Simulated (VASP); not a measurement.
# Driving VASP from ASE on Nb3Sn, part 2 of 3

Do ASE scripts that read Nb3Sn from different structure formats give one answer, and do several routes find one equilibrium volume? All runs use PBE. Left out of this account: 1 further run (self-consistent run: a reference on another mesh). The start is a cell from a database of measured crystal structures.

VASP 6.6.1; PBE; plane waves and PAW (Nb_sv, Sn_d).

So far. Step 2 (Total energy, forces and stress (PBE, through ASE)): The pressure is 2.89 GPa and the largest force 0.000 eV/Å, so the cell is not at a minimum at these settings. Step 3 (Self-consistent run (PBE, through ASE)): The energy lies -1.96 meV an atom from the first script, on another mesh.

## Step 4: Full relaxation (PBE, through ASE)

Properties are meant for the cell that this level of theory prefers, so cell and atoms are relaxed first (ISIF = 3) until forces and stress are small; EDIFFG sets the threshold.

The input, run.py:

```python
import numpy as np
from ase.calculators.vasp import Vasp
from ase import Atoms

atoms = Atoms(['Nb', 'Nb', 'Nb', 'Nb', 'Nb', 'Nb', 'Sn', 'Sn'],
              cell=[[5.2821, 0.0, 0.0], [0.0, 5.2821, 0.0], [0.0, 0.0, 5.2821]],
              scaled_positions=[[0.25, 0.0, 0.5], [0.5, 0.75, 0.0], [0.75, 0.0, 0.5], [0.5, 0.25, 0.0], [0.0, 0.5, 0.75], [0.0, 0.5, 0.25], [0.0, 0.0, 0.0], [0.5, 0.5, 0.5]],
              pbc=True)

calc = Vasp(
    xc='pbe',
    pp='PBE',
    prec='Accurate',
    encut=400,
    ediff=1e-06,
    nelm=100,
    ismear=-1,
    sigma=0.05,
    lreal=False,
    algo='Normal',
    nbands=65,
    lasph=True,
    lorbit=11,
    lwave=False,
    lcharg=False,
    kpar=8,
    ibrion=2,
    nsw=60,
    isif=3,
    ediffg=-0.01,
    pp_version='64',
    setups={'Nb': '_sv', 'Sn': '_d'},
    kpts=(6, 6, 6),
    gamma=True,
    txt='vasp.out',
)
atoms.calc = calc

print("energy (eV):", round(atoms.get_potential_energy(), 6))
print("Fermi level (eV):", round(calc.get_fermi_level(), 4))
print("forces (eV/A):")
print(np.round(atoms.get_forces(), 4))
print("stress (GPa, Voigt, tension positive):", np.round(atoms.get_stress() * 160.21766, 3))
print("cell (A, degrees):", np.round(atoms.cell.cellpar(), 4))
print("volume (A^3):", round(atoms.get_volume(), 4))
print("positions:")
print(np.round(atoms.get_scaled_positions(), 5))
```

Potentials, in the order of the species: Nb_sv and Sn_d (PBE family, release 64).

Command:

```
$ export ASE_VASP_COMMAND="mpirun -np 8 vasp_std"
$ python run.py
```

What it wrote:

```text
energy (eV): -70.352947
Fermi level (eV): 11.2203
forces (eV/A):
[[ 0.  0.  0.]
 [ 0. -0.  0.]
 [-0. -0. -0.]
 [ 0.  0. -0.]
 [ 0. -0. -0.]
 [-0.  0.  0.]
 [-0. -0.  0.]
 [-0. -0.  0.]]
stress (GPa, Voigt, tension positive): [ 0.025  0.025  0.025  0.    -0.     0.   ]
cell (A, degrees): [ 5.3123  5.3123  5.3123 90.     90.     90.    ]
volume (A^3): 149.9118
positions:
[[0.25 0.   0.5 ]
 [0.5  0.75 0.  ]
 [0.75 0.   0.5 ]
 [0.5  0.25 0.  ]
 [0.   0.5  0.75]
 [0.   0.5  0.25]
 [0.   0.   0.  ]
 [0.5  0.5  0.5 ]]
```

It took 45 s on 8 MPI ranks of AMD EPYC 9R45, shared host; peak memory 2.3 GiB; 5.2 min of CPU time.

The INCAR that ASE wrote:

```
ENCUT = 400.000000
SIGMA = 0.050000
EDIFF = 1.00e-06
EDIFFG = -1.00e-02
ALGO = Normal
GGA = PE
PREC = Accurate
IBRION = 2
ISIF = 3
ISMEAR = -1
KPAR = 8
LORBIT = 11
NBANDS = 65
NELM = 100
NSW = 60
LASPH = .TRUE.
LCHARG = .FALSE.
LWAVE = .FALSE.
LREAL = .FALSE.
```

The KPOINTS that ASE wrote:

```
KPOINTS created by Atomic Simulation Environment
0
Gamma
6 6 6
0 0 0
```

vasp.out:

```text
[... set-up lines as in an earlier step ...]
 entering main loop
       N       E                     dE             d eps       ncg     rms          rms(c)
[... 14 cycles as in an earlier step ...]
   1 F= -.70383243E+02 E0= -.70331020E+02  d E =-.703832E+02
 curvature:   0.00 expect dE= 0.000E+00 dE for cont linesearch  0.000E+00
 trial: gam= 0.00000 g(F)=  0.180E-47 g(S)=  0.128E+00 ort = 0.000E+00 (trialstep = 0.100E+01)
 search vector abs. value=  0.128E+00
 bond charge predicted
       N       E                     dE             d eps       ncg     rms          rms(c)
DAV:   1    -0.722801984339E+02   -0.18970E+01   -0.70664E+01  2657   0.663E+01    0.879E+00
DAV:   2    -0.708551101473E+02    0.14251E+01   -0.72698E+00  3239   0.190E+01    0.515E+00
DAV:   3    -0.703309538230E+02    0.52416E+00   -0.39596E+00  3830   0.108E+01    0.255E+00
DAV:   4    -0.703103972167E+02    0.20557E-01   -0.45983E-01  3579   0.288E+00    0.930E-01
DAV:   5    -0.703272447619E+02   -0.16848E-01   -0.46344E-02  4304   0.996E-01    0.862E-01
DAV:   6    -0.703312104262E+02   -0.39657E-02   -0.10181E-02  3967   0.380E-01    0.557E-01
DAV:   7    -0.703335548962E+02   -0.23445E-02   -0.13386E-02  3992   0.441E-01    0.878E-02
DAV:   8    -0.703338228021E+02   -0.26791E-03   -0.11397E-03  3944   0.151E-01    0.489E-02
DAV:   9    -0.703338245628E+02   -0.17607E-05   -0.78336E-05  4344   0.366E-02    0.187E-02
DAV:  10    -0.703338186071E+02    0.59557E-05   -0.13042E-05  3400   0.160E-02    0.913E-03
DAV:  11    -0.703338195841E+02   -0.97697E-06   -0.59326E-07  1888   0.534E-03
   2 F= -.70333820E+02 E0= -.70280348E+02  d E =0.494231E-01
 trial-energy change:    0.049423  1 .order    0.046934   -0.127907    0.221775
 step:   0.3560(harm=  0.3658)  dis= 0.00000  next Energy=   -70.405897 (dE=-0.227E-01)
 bond charge predicted
       N       E                     dE             d eps       ncg     rms          rms(c)
DAV:   1    -0.712508975845E+02   -0.91708E+00   -0.29107E+01  2640   0.410E+01    0.609E+00
DAV:   2    -0.706055630234E+02    0.64533E+00   -0.28760E+00  3007   0.124E+01    0.317E+00
DAV:   3    -0.704016863340E+02    0.20388E+00   -0.15546E+00  3793   0.689E+00    0.182E+00
DAV:   4    -0.703949948218E+02    0.66915E-02   -0.18715E-01  3521   0.193E+00    0.690E-01
DAV:   5    -0.704018420367E+02   -0.68472E-02   -0.22756E-02  4381   0.628E-01    0.601E-01
DAV:   6    -0.704041687396E+02   -0.23267E-02   -0.39389E-03  3848   0.248E-01    0.337E-01
DAV:   7    -0.704055835123E+02   -0.14148E-02   -0.53013E-03  4082   0.245E-01    0.553E-02
DAV:   8    -0.704055950303E+02   -0.11518E-04   -0.50713E-04  3944   0.103E-01    0.434E-02
DAV:   9    -0.704056103361E+02   -0.15306E-04   -0.30155E-05  3648   0.257E-02    0.109E-02
DAV:  10    -0.704056118389E+02   -0.15028E-05   -0.41540E-06  2672   0.965E-03    0.465E-03
DAV:  11    -0.704056121092E+02   -0.27029E-06   -0.57891E-07  1831   0.551E-03
   3 F= -.70405612E+02 E0= -.70352947E+02  d E =-.223694E-01
 curvature:  -0.18 expect dE=-0.184E-05 dE for cont linesearch -0.184E-05
 trial: gam= 0.00000 g(F)=  0.717E-51 g(S)=  0.101E-04 ort =-0.114E-02 (trialstep = 0.871E+00)
 search vector abs. value=  0.101E-04
 reached required accuracy - stopping structural energy minimisation
```

From OUTCAR (step 4):

```text
 Found     20 irreducible k-points:

   NELECT =     106.0000    total number of electrons

 E-fermi :  11.2203

 k-point     1 :       0.0000    0.0000    0.0000
  band No.  band energies     occupation
    ...
     50      10.6798      1.99996
     51      10.6798      1.99996
     52      10.6798      1.99996
     53      11.1544      1.57762
     54      11.1544      1.57762
     55      13.5591      0.00000
     56      13.5591      0.00000
     57      13.5591      0.00000
     58      13.5974      0.00000
     59      14.6115      0.00000
    ...

 k-point     2 :       0.1667    0.0000    0.0000
  band No.  band energies     occupation
    ...
     50      10.6616      1.99997
     51      10.7260      1.99990
     52      10.7260      1.99990
     53      11.2087      1.11563
     54      11.2177      1.02586
     55      13.2926      0.00000
     56      13.4625      0.00000
     57      13.4625      0.00000
     58      13.9694      0.00000
     59      14.2848      0.00000
    ...

  Total       -0.0236115     -0.0236115     -0.0236115     -0.0000000     -0.0000000      0.0000000
  in kB       -0.2523468     -0.2523468     -0.2523468     -0.0000000     -0.0000000      0.0000000
  external PRESSURE =      -0.2523468 kB  Pullay stress =       0.0000000 kB

  energy-cutoff  :      400.00
  volume of cell :      149.91
      direct lattice vectors                 reciprocal lattice vectors
     5.312250881 -0.000000000  0.000000000     0.188244121  0.000000000 -0.000000000
    -0.000000000  5.312250881  0.000000000     0.000000000  0.188244121  0.000000000
     0.000000000 -0.000000000  5.312250881    -0.000000000 -0.000000000  0.188244121

 POSITION                                       TOTAL-FORCE (eV/Angst)
 -----------------------------------------------------------------------------------
      1.32806     -0.00000      2.65613         0.000000      0.000000      0.000000
      2.65613      3.98419      0.00000         0.000000     -0.000000      0.000000
      3.98419     -0.00000      2.65613        -0.000000     -0.000000     -0.000000
      2.65613      1.32806      0.00000         0.000000      0.000000     -0.000000
      0.00000      2.65613      3.98419         0.000000     -0.000000     -0.000000
      0.00000      2.65613      1.32806        -0.000000      0.000000      0.000000
      0.00000      0.00000      0.00000        -0.000000     -0.000000      0.000000
      2.65613      2.65613      2.65613        -0.000000     -0.000000      0.000000
 -----------------------------------------------------------------------------------
    total drift:                                0.000000      0.000000     -0.000000

  FREE ENERGIE OF THE ION-ELECTRON SYSTEM (eV)
  ---------------------------------------------------
  free  energy   TOTEN  =       -70.4056121092 eV

  energy  without entropy=      -70.3002820254  energy(sigma->0) =      -70.35294707

 reached required accuracy - stopping structural energy minimisation

 total charge
# of ion       s       p       d       tot
------------------------------------------
    1        2.181   5.998   2.513  10.692
    2        2.181   5.998   2.513  10.692
    3        2.181   5.998   2.513  10.692
    4        2.181   5.998   2.513  10.692
    5        2.181   5.998   2.513  10.692
    6        2.181   5.998   2.513  10.692
    7        1.085   1.435  10.050  12.570
    8        1.085   1.435  10.050  12.570
--------------------------------------------------
tot         15.255  38.860  35.175  89.290

[... 8 parts as in an earlier step ...]

[... 5 further parts left out ...]
```

CONTCAR:

```
Nb Sn
   1.00000000000000
     5.3122508808839211   -0.0000000000000000    0.0000000000000000
    -0.0000000000000000    5.3122508808839211    0.0000000000000000
     0.0000000000000000   -0.0000000000000000    5.3122508808839211
  Nb              Sn
     6     2
Direct
     0.2500000000000000    0.0000000000000000    0.5000000000000000
     0.5000000000000000    0.7500000000000000    0.0000000000000000
     0.7500000000000000    0.0000000000000000    0.5000000000000000
     0.5000000000000000    0.2500000000000000    0.0000000000000000
     0.0000000000000000    0.5000000000000000    0.7500000000000000
     0.0000000000000000    0.5000000000000000    0.2500000000000000
     0.0000000000000000    0.0000000000000000    0.0000000000000000
     0.5000000000000000    0.5000000000000000    0.5000000000000000
```

The run keeps the 48 symmetry operations of its start, so it cannot find a distortion of lower symmetry.

Relaxation path:

| step | energy less that of the first step (eV) | largest force (eV/Å) | pressure (GPa) | volume (Å³) |
| --- | --- | --- | --- | --- |
| 1 | 0.0000 | 0.0000 | 2.89 | 147.37 |
| 2 | 0.0494 | 0.0000 | -4.78 | 154.58 |
| 3 | -0.0224 | 0.0000 | -0.03 | 149.91 |

| conventional cell, symmetrised | before | after | change |
| --- | --- | --- | --- |
| a (Å) | 5.282 | 5.312 | +0.6 % |
| b (Å) | 5.282 | 5.312 | +0.6 % |
| c (Å) | 5.282 | 5.312 | +0.6 % |
| volume (Å³/atom) | 18.42 | 18.74 | +1.7 % |

Final coordinates:

```xyz
8
Lattice="5.3123 0.0000 0.0000 0.0000 5.3123 0.0000 0.0000 0.0000 5.3123" Properties=species:S:1:pos:R:3 pbc="T T T"
Nb    1.3281    0.0000    2.6561
Nb    2.6561    3.9842    0.0000
Nb    3.9842    0.0000    2.6561
Nb    2.6561    1.3281    0.0000
Nb    0.0000    2.6561    3.9842
Nb    0.0000    2.6561    1.3281
Sn    0.0000    0.0000    0.0000
Sn    2.6561    2.6561    2.6561
```

This step gave:

```yaml
irreducible_k_points: 20
free_energy_toten: -70.4056 eV
energy_at_zero_smearing: -70.3529 eV
fermi_energy: 11.22 eV
pressure: -0.02523 GPa
scf_cycles_over_all_ionic_steps: 36
```

It ends with forces that vanish by symmetry and a pressure of -0.03 GPa.

## Step 5: Energy against volume, from ASE (PBE)

An ASE loop scales the volume and fits the energies, which gives the bulk modulus from energies alone.

The input, run.py:

```python
import numpy as np
from ase.calculators.vasp import Vasp
from ase.io import read
from ase.eos import EquationOfState
from ase.units import GPa

atoms = read('Nb3Sn.cif')

calc = Vasp(
    xc='pbe',
    pp='PBE',
    prec='Accurate',
    encut=400,
    ediff=1e-06,
    nelm=100,
    ismear=-1,
    sigma=0.05,
    lreal=False,
    algo='Normal',
    nbands=65,
    lasph=True,
    lorbit=11,
    lwave=False,
    lcharg=False,
    kpar=8,
    isif=2,
    pp_version='64',
    setups={'Nb': '_sv', 'Sn': '_d'},
    kpts=(6, 6, 6),
    gamma=True,
    txt='vasp.out',
)
atoms.calc = calc

cell, volumes, energies = atoms.get_cell(), [], []
for x in [0.94, 0.96, 0.98, 1.0, 1.02, 1.04, 1.06]:
    atoms.set_cell(cell * x ** (1 / 3), scale_atoms=True)
    volumes.append(atoms.get_volume())
    energies.append(atoms.get_potential_energy())
    print(f"{x:.2f}  V = {volumes[-1]:.4f} A^3  E = {energies[-1]:.6f} eV")
v0, e0, b0 = EquationOfState(volumes, energies, eos="birchmurnaghan").fit()
print(f"V0 = {v0:.4f} A^3  E0 = {e0:.6f} eV  B0 = {b0 / GPa:.2f} GPa")
```

The input, Nb3Sn.cif:

```cif
data_Nb3Sn
_cell_length_a 5.28210000
_cell_length_b 5.28210000
_cell_length_c 5.28210000
_cell_angle_alpha 90.00000000
_cell_angle_beta 90.00000000
_cell_angle_gamma 90.00000000
_space_group_name_H-M_alt 'P1'
_space_group_name_Hall 'P 1'
_space_group_IT_number 1
loop_
_space_group_symop_operation_xyz
'x,y,z'
loop_
_atom_site_label
_atom_site_type_symbol
_atom_site_symmetry_multiplicity
_atom_site_Wyckoff_symbol
_atom_site_fract_x
_atom_site_fract_y
_atom_site_fract_z
_atom_site_occupancy
Nb1 Nb 1 a 0.2500000000 0.0000000000 0.5000000000 1
Nb2 Nb 1 a 0.5000000000 0.7500000000 0.0000000000 1
Nb3 Nb 1 a 0.7500000000 0.0000000000 0.5000000000 1
Nb4 Nb 1 a 0.5000000000 0.2500000000 0.0000000000 1
Nb5 Nb 1 a 0.0000000000 0.5000000000 0.7500000000 1
Nb6 Nb 1 a 0.0000000000 0.5000000000 0.2500000000 1
Sn1 Sn 1 a 0.0000000000 0.0000000000 0.0000000000 1
Sn2 Sn 1 a 0.5000000000 0.5000000000 0.5000000000 1
```

What it wrote:

```text
0.94  V = 138.5312 A^3  E = -69.810336 eV
0.96  V = 141.4787 A^3  E = -70.060691 eV
0.98  V = 144.4262 A^3  E = -70.232094 eV
1.00  V = 147.3737 A^3  E = -70.331020 eV
1.02  V = 150.3211 A^3  E = -70.364071 eV
1.04  V = 153.2686 A^3  E = -70.337646 eV
1.06  V = 156.2161 A^3  E = -70.258495 eV
V0 = 150.4547 A^3  E0 = -70.364081 eV  B0 = 163.60 GPa
```

Run time: 2 min. Hardware: 8 MPI ranks; peak memory 2.1 GiB; 14 min of CPU time.

The INCAR that ASE wrote:

```
ENCUT = 400.000000
SIGMA = 0.050000
EDIFF = 1.00e-06
ALGO = Normal
GGA = PE
PREC = Accurate
ISIF = 2
ISMEAR = -1
KPAR = 8
LORBIT = 11
NBANDS = 65
NELM = 100
LASPH = .TRUE.
LCHARG = .FALSE.
LWAVE = .FALSE.
LREAL = .FALSE.
```

The KPOINTS that ASE wrote:

```
KPOINTS created by Atomic Simulation Environment
0
Gamma
6 6 6
0 0 0
```

vasp.out (the last of its runs):

```text
[banner, memory and clock lines left out]
running    8 mpi-ranks, on    1 nodes
 distrk:  each k-point on    1 cores,    8 groups
 distr:  one band on    1 cores,    1 groups

 POSCAR found type information on POSCAR NbSn
 POSCAR found :  2 types and       8 ions
 [... a notice as in an earlier step ...]

 LDA part: xc-table for (Slater+PW92), standard interpolation
 POSCAR, INCAR and KPOINTS ok, starting setup
 FFT: planning ... GRIDC
 FFT: planning ... GRID_SOFT
 FFT: planning ... GRID
 WAVECAR not read
 WARNING: random wavefunctions but no delay for mixing, default for NELMDL
 entering main loop
       N       E                     dE             d eps       ncg     rms          rms(c)
DAV:   1     0.152298820857E+04    0.15230E+04   -0.44910E+04  2737   0.182E+03
DAV:   2     0.159890628184E+03   -0.13631E+04   -0.13318E+04  2608   0.679E+02
DAV:   3    -0.470925508099E+02   -0.20698E+03   -0.19912E+03  3467   0.224E+02
DAV:   4    -0.715554823527E+02   -0.24463E+02   -0.23771E+02  3928   0.691E+01
DAV:   5    -0.735375655085E+02   -0.19821E+01   -0.19692E+01  4736   0.174E+01    0.170E+01
DAV:   6    -0.705677900090E+02    0.29698E+01   -0.92095E+00  3664   0.141E+01    0.543E+00
DAV:   7    -0.703152390124E+02    0.25255E+00   -0.19002E+00  4080   0.623E+00    0.258E+00
DAV:   8    -0.703111865288E+02    0.40525E-02   -0.19676E-01  4112   0.218E+00    0.785E-01
DAV:   9    -0.703118642281E+02   -0.67770E-03   -0.31747E-02  3784   0.933E-01    0.342E-01
DAV:  10    -0.703122757763E+02   -0.41155E-03   -0.56095E-03  4040   0.374E-01    0.449E-02
DAV:  11    -0.703122514366E+02    0.24340E-04   -0.50869E-04  3640   0.121E-01    0.283E-02
DAV:  12    -0.703122397004E+02    0.11736E-04   -0.45172E-05  4640   0.344E-02    0.432E-03
DAV:  13    -0.703122385551E+02    0.11453E-05   -0.25039E-06  2352   0.829E-03    0.235E-03
DAV:  14    -0.703122382893E+02    0.26584E-06   -0.62969E-07  2216   0.559E-03
   1 F= -.70312238E+02 E0= -.70258495E+02  d E =-.107486E+00
```

Parts of OUTCAR (step 5):

```text
   ENCUT  =  400.0 eV  29.40 Ry    5.42 a.u.   8.78  8.78  8.78*2*pi/ulx,y,z

   NELECT =     106.0000    total number of electrons

 E-fermi :  10.6566

 k-point     1 :       0.0000    0.0000    0.0000
  band No.  band energies     occupation
    ...
     50      10.1497      1.99992
     51      10.1497      1.99992
     52      10.1497      1.99992
     53      10.5928      1.56349
     54      10.5928      1.56349
     55      12.7849      0.00000
     56      12.8897      0.00000
     57      12.8897      0.00000
     58      12.8897      0.00000
     59      13.8703      0.00000
    ...

  Total       -6.0481264     -6.0481264     -6.0481264     -0.0000000     -0.0000000      0.0000000
  in kB      -62.0305628    -62.0305628    -62.0305628     -0.0000000     -0.0000000      0.0000000
  external PRESSURE =     -62.0305628 kB  Pullay stress =       0.0000000 kB

 POSITION                                       TOTAL-FORCE (eV/Angst)
 -----------------------------------------------------------------------------------
      1.34642      0.00000      2.69285        -0.000000     -0.000000      0.000000
      2.69285      4.03927      0.00000        -0.000000      0.000000      0.000000
      4.03927      0.00000      2.69285         0.000000      0.000000      0.000000
      2.69285      1.34642      0.00000         0.000000     -0.000000     -0.000000
      0.00000      2.69285      4.03927        -0.000000     -0.000000     -0.000000
      0.00000      2.69285      1.34642        -0.000000     -0.000000      0.000000
      0.00000      0.00000      0.00000         0.000000     -0.000000     -0.000000
      2.69285      2.69285      2.69285         0.000000     -0.000000     -0.000000
 -----------------------------------------------------------------------------------
    total drift:                                0.000000      0.000000     -0.000000

  FREE ENERGIE OF THE ION-ELECTRON SYSTEM (eV)
  ---------------------------------------------------
  free  energy   TOTEN  =       -70.3122382893 eV

  energy  without entropy=      -70.2047522626  energy(sigma->0) =      -70.25849528

[... 5 parts as in an earlier step ...]

[... 11 further parts left out ...]
```

This step gave:

* bulk modulus: 163.6 GPa
* equilibrium volume of the fit: 18.81 Å³/atom

The fitted volume lies +0.36 % from the relaxed one.

(Continued in part 3 of 3.)

[Lines on the potential files, build, host, timing and source positions are cut from VASP's logs without a mark.]

[Logs are printed without paths, hosts, clocks, repeated set-up lines and the standing remarks that a program may print on its own settings, such as how far it seeks lower states.]

[Hosts, paths, dates, database ids (printed as entryN), source tags and the programs' standing remarks are cut or masked in the printed files.]

[A measured line is paired with the nearest computed mode of its activity, which favours agreement.]

[In band tables of VASP the shares of atoms and orbitals are scaled to a sum of 1 inside the atoms' spheres.]
